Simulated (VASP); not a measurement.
Calculation: PBEsol GGA, VASP's PBE PAW potentials (set 64) (plane waves; VASP).

VASP input:

POSCAR:
```
TlCl
1
    3.7676644755     0.0000000000     0.0000000000
    0.0000000000     3.7676644755     0.0000000000
    0.0000000000     0.0000000000     3.7676644755
Tl Cl
1 1
Direct
  0.0000000000   0.0000000000   0.0000000000
  0.5000000000   0.5000000000   0.5000000000
```

INCAR:
```
SYSTEM=TlCl
PREC=Accurate; ENCUT=480; LREAL=.FALSE.
LASPH=.TRUE.
EDIFF=1E-7; NELM=100; ALGO=Normal
LMAXMIX=4
ISMEAR=0; SIGMA=0.05
GGA=PS
ISIF=2
LWAVE=.FALSE.; LCHARG=.FALSE.
```

KPOINTS:
```
Automatic
0
gamma
6 6 6
0 0 0
```

POTCAR, in this order: Tl_d Cl (PBE.64 set). Program: vasp_std.

Unless said otherwise, spin-orbit coupling is left out, though it shifts the bands of the heavy elements here.

Task: What does the run give for the energy per atom (σ→0), band gap (on the k-mesh)?

Result: 
The energy per atom (σ→0) is -3234 meV/atom. The band gap (on the k-mesh) is 1.80 eV.

OSZICAR:
```
...
DAV:   7    -0.647113135248E+01    0.20053E-01   -0.10261E-01   584   0.182E+00    0.124E+00
DAV:   8    -0.646905293253E+01    0.20784E-02   -0.14817E-02   632   0.996E-01    0.197E-01
DAV:   9    -0.646882202099E+01    0.23091E-03   -0.12750E-03   640   0.229E-01    0.782E-02
DAV:  10    -0.646890807576E+01   -0.86055E-04   -0.20624E-04   572   0.922E-02    0.238E-02
DAV:  11    -0.646890492257E+01    0.31532E-05   -0.99388E-06   670   0.248E-02    0.111E-02
DAV:  12    -0.646890484701E+01    0.75564E-07   -0.20483E-06   578   0.113E-02    0.271E-03
DAV:  13    -0.646890488083E+01   -0.33818E-07   -0.29850E-07   536   0.315E-03
   1 F= -.64689049E+01 E0= -.64689049E+01  d E =-.925139E-12
```

The compound is TlCl in the CsCl type structure. It was relaxed first, which changed the volume by -6 %.
